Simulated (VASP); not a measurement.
# SbRu (Fm-3m) in VASP: single point with PBE

Aim: the single point of SbRu with PBE.

Program: VASP 6.6.1. These are calculated values, not measurements. Logs are shortened: lines on timing, memory, paths and dates and some standing lists are left out, and cuts for length are marked.

## Step 1: The structure

The structure is cubic, space group Fm-3m (No. 225). The conventional cell has a = 5.388 Å, b = 5.388 Å, c = 5.388 Å, α = 90.00°, β = 90.00°, γ = 90.00°. Ru (site symmetry m-3m) has 6 Sb at 2.69 Å as nearest neighbours. Around Sb (site symmetry m-3m) lie 6 Ru at 2.69 Å.

The cell comes from a database or a generator and needn't be the stable form of this composition.

## Step 2: Single point, PBE

The input, INCAR:

```
SYSTEM = SbRu
  ALGO = Fast
  EDIFF = 1E-6
  ENCUT = 520
  GGA = PE
  ISIF = 2
  ISMEAR = -1
  LASPH = .TRUE.
  LCHARG = .FALSE.
  LREAL = .FALSE.
  LWAVE = .FALSE.
  NBANDS = 16
  NELM = 100
  PREC = Accurate
  SIGMA = 0.08
```

The input, KPOINTS:

```
k-points
0
G
  17 17 17
  0 0 0
```

The input, POSCAR:

```
SbRu
1.0
    0.0000000000      2.6942462633      2.6942462633
    2.6942462633      0.0000000000      2.6942462633
    2.6942462633      2.6942462633      0.0000000000
Ru Sb
1 1
Direct
    0.0000000000      0.0000000000      0.0000000000
    0.5000000000      0.5000000000      0.5000000000
```

Potentials or basis: VASP PAW PBE potentials, release 64 (Ru_pv, Sb).

On the command line:

```bash
> cat potpaw_PBE.64/Ru_pv/POTCAR potpaw_PBE.64/Sb/POTCAR > POTCAR
> mpirun -np 1 vasp_std > vasp.out
```

OUTCAR:

```text
SYSTEM = SbRu
   EDIFF = 1E-6
   ENCUT = 520
   GGA = PE
   ISIF = 2
   ISMEAR = -1
   LASPH = .TRUE.
   LREAL = .FALSE.
   NELM = 100
   PREC = Accurate

 ion  position               nearest neighbor table
   1  0.000  0.000  0.000-   2 2.69   2 2.69   2 2.69   2 2.69   2 2.69   2 2.69
   2  0.500  0.500  0.500-   1 2.69   1 2.69   1 2.69   1 2.69   1 2.69   1 2.69

  LATTYP: Found a face centered cubic cell.
 ALAT       =     5.3884925266

  Lattice vectors:

 A1 = (   0.0000000000,   2.6942462633,   2.6942462633)
 A2 = (   2.6942462633,   0.0000000000,   2.6942462633)
 A3 = (   2.6942462633,   2.6942462633,   0.0000000000)

Analysis of symmetry for initial positions (statically):
=====================================================================
 Subroutine PRICEL returns:
 Original cell was already a primitive cell.

 Routine SETGRP: Setting up the symmetry group for a
 face centered cubic supercell.

 Subroutine GETGRP returns: Found 48 space group operations
 (whereof 48 operations were pure point group operations)
 out of a pool of 48 trial point group operations.

The static configuration has the point symmetry O_h .

Analysis of symmetry for dynamics (positions and initial velocities):
=====================================================================
 Subroutine PRICEL returns:
 Original cell was already a primitive cell.

 Routine SETGRP: Setting up the symmetry group for a
 face centered cubic supercell.

 Subroutine GETGRP returns: Found 48 space group operations
 (whereof 48 operations were pure point group operations)
 out of a pool of 48 trial point group operations.

The dynamic configuration has the point symmetry O_h .

 Subroutine INISYM returns: Found 48 space group operations
 (whereof 48 operations are pure point group operations),
 and found     1 'primitive' translations

----------------------------------------------------------------------------------------

                                     Primitive cell

  volume of cell :      39.1149

  direct lattice vectors                    reciprocal lattice vectors
     0.000000000  2.694246263  2.694246263    -0.185580660  0.185580660  0.185580660
     2.694246263  0.000000000  2.694246263     0.185580660 -0.185580660  0.185580660
     2.694246263  2.694246263  0.000000000     0.185580660  0.185580660 -0.185580660

  length of vectors
     3.810239606  3.810239606  3.810239606     0.321435132  0.321435132  0.321435132

  position of ions in fractional coordinates (direct lattice)
[... 80 lines left out ...]
   LREAL  =      F    real-space projection
   EDIFFG = 0.1E-04   stopping-criterion for IOM
   NSW    =      0    number of steps for IOM
   IBRION =     -1    ionic relax: 0-MD 1-quasi-New 2-CG
   NFREE  =      0    steps in history (QN), initial steepest desc. (CG)
   ISIF   =      2    stress and relaxation
   ISYM   =      2    0-nonsym 1-usesym 2-fastsym
   POTIM  = 0.5000    time-step for ionic-motion
   TEBEG  =    0.0;   TEEND  =   0.0 temperature during run
   PSTRESS=    0.0 pullay stress
   NELECT =      19.0000    total number of electrons
   NUPDOWN=      -1.0000    fix difference up-down
   EMIN   =  10.00;   EMAX   =-10.00  energy-range for DOS
   EFERMI =   0.00;   METHOD = LEGACY
   ISMEAR =    -1;   SIGMA  =   0.08  broadening in eV -4-tet -1-fermi 0-gaus
   EFERMI_NEDOS =   21; number of points for ismear=-14 and -15
   IALGO  =     68    algorithm
   IMIX   =      4    mixing-type and parameters
     AMIX     =   0.40;   BMIX     =  1.00
     AMIX_MAG =   1.60;   BMIX_MAG =  1.00
  volume/ion in A,a.u.               =      19.56       131.98
  Fermi-wavevector in a.u.,A,eV,Ry     =   1.286902  2.431892 22.532830  1.656116
  Thomas-Fermi vector in A             =   2.418948
   LORBIT       =      0    0 simple, 1 ext, 2 COOP (PROOUT), +10 PAW based schemes
   GGA     = PE    functional components
   LHFCALC =     F    Hartree Fock is set to
   AEXX    =    0.0000 exact exchange contribution
   IVDW    =     0    specifies the selected vdW correction
   LEPSILON=     F    determine dielectric tensor
   LRPA    =     F    only Hartree local field effects (RPA)
 non-spin polarized calculation
 RMM-DIIS sequential band-by-band and
  energy-cutoff  :      520.00
  volume of cell :       39.11
 maximum number of plane-waves:      1067
   NGX = 15   NGY = 15   NGZ = 15

 number of electron      18.9999993 magnetization

 Free energy of the ion-electron system (eV)
  ---------------------------------------------------
  ext. energy  EPLUGINS =         0.00000000
  ---------------------------------------------------
  free energy    TOTEN  =       -12.58874676 eV

  energy without entropy =      -12.53817173  energy(sigma->0) =      -12.56345925

 E-fermi :  10.0458     XC(G=0): -11.6783

 val. band max:       10.0439435299   @ k =  -0.3529   0.3529   0.0588
 cond. band min:      10.0505291596   @ k =   0.2941   0.0000   0.0000
 fundamental gap:      0.0065856296
 Fermi energy:        10.0457851269

 k-point     1 :       0.0000    0.0000    0.0000
  band No.  band energies     occupation
      1     -31.9326      2.00000
      2     -31.9326      2.00000
      3     -31.9326      2.00000
      4      -2.0066      2.00000
      5       8.1798      2.00000
      6       8.1798      2.00000
[... 433 lines left out ...]
      3     -31.9319      2.00000
      4      -1.6700      2.00000
      5       7.6083      2.00000
      6       7.6719      2.00000
[... 8 lines left out ...]
     15      20.1379      0.00000
     16      20.4695      0.00000

 [... further k-points ...]

------------------------ aborting loop because EDIFF is reached ----------------------------------------

  FORCE on cell =-STRESS in cart. coord.  units (eV):
  Direction    XX          YY          ZZ          XY          YZ          ZX
  --------------------------------------------------------------------------------------
  -------------------------------------------------------------------------------------
  Total       -0.0806864     -0.0806864     -0.0806864      0.0000000      0.0000000     -0.0000000
  in kB       -3.3049816     -3.3049816     -3.3049816      0.0000000      0.0000000     -0.0000000
  external PRESSURE =      -3.3049816 kB  Pullay stress =       0.0000000 kB

 VOLUME and BASIS-vectors are now :
 -----------------------------------------------------------------------------
  energy-cutoff  :      520.00
  volume of cell :       39.11
      direct lattice vectors                 reciprocal lattice vectors
     0.000000000  2.694246263  2.694246263    -0.185580660  0.185580660  0.185580660
     2.694246263  0.000000000  2.694246263     0.185580660 -0.185580660  0.185580660
     2.694246263  2.694246263  0.000000000     0.185580660  0.185580660 -0.185580660

 POSITION                                       TOTAL-FORCE (eV/Angst)
 -----------------------------------------------------------------------------------
      0.00000      0.00000      0.00000         0.000000      0.000000      0.000000
      2.69425      2.69425      2.69425         0.000000      0.000000     -0.000000
 -----------------------------------------------------------------------------------
    total drift:                               -0.000000      0.000000      0.000000

  FREE ENERGIE OF THE ION-ELECTRON SYSTEM (eV)
  ---------------------------------------------------
  free  energy   TOTEN  =       -12.5887467562 eV

  energy  without entropy=      -12.5381717350  energy(sigma->0) =      -12.56345925
```

Wall time 60 s (1 thread of Intel Xeon Platinum 8488C (Sapphire Rapids), shared host); peak memory 0.23 GiB.

What came out:

| Item | Value |
| --- | --- |
| Free energy | -12.5887 eV |
| Pressure | -0.3 GPa |
| Band gap on the k mesh | none (metal or under the smearing width) |

Spin-orbit coupling is left out, which matters for the levels of Sb.
